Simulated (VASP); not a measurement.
Data:

```xyz
4
Lattice="3.7161 0.0000 0.0000 0.0000 3.7161 0.0000 0.0000 0.0000 3.7161" Properties=species:S:1:pos:R:3 pbc="T T T"
Cu     0.0000     1.8581     1.8581
Cu     1.8581     0.0000     1.8581
Cu     1.8581     1.8581     0.0000
Au     0.0000     0.0000     0.0000
```

The numbers are results of PBEsol GGA, VASP's PBE PAW potentials (set 64) (plane waves; VASP), not measurements. Numerical set-up: PREC = Normal, EDIFF = 1E-5, 400 eV cut-off, 11×11×11 Γ-centred mesh, first-order Methfessel-Paxton smearing of 0.10 eV, potentials Cu Au.

### Question
Give the stress tensor in GPa (positive for a compressed cell).

### Answer

```
-1.03   0.00   0.00
 0.00  -1.03   0.00
 0.00   0.00  -1.03
```
The pressure is its mean diagonal, -1.03 GPa.

The compound is Cu3Au in the L1_2 structure. It was relaxed first.
